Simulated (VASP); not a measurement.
```xyz
2
Lattice="0.0000 2.9068 2.9068 2.9068 0.0000 2.9068 2.9068 2.9068 0.0000" Properties=species:S:1:pos:R:3 pbc="T T T"
Eu     0.0000     0.0000     0.0000
S      2.9068     2.9068     2.9068
```

These are PW91 GGA, VASP's PBE PAW potentials (set 64) (plane waves; VASP) values and carry that method's errors. Settings: 520 eV cut-off, 8×8×8 Γ-centred mesh, Gaussian smearing of 0.050 eV, potentials Eu_2 S.

The 4f electrons are frozen in the core of the lanthanide potential, so 4f levels, which can set the real gap, and their magnetism are missing.

Give the stress tensor in GPa (positive for a compressed cell).

```
1.91  0.00  0.00
0.00  1.91  0.00
0.00  0.00  1.91
```
The pressure is its mean diagonal, 1.91 GPa.

The compound is EuS in the rock salt structure. This cell is one point of a volume scan, at 0.97 of the reference volume.
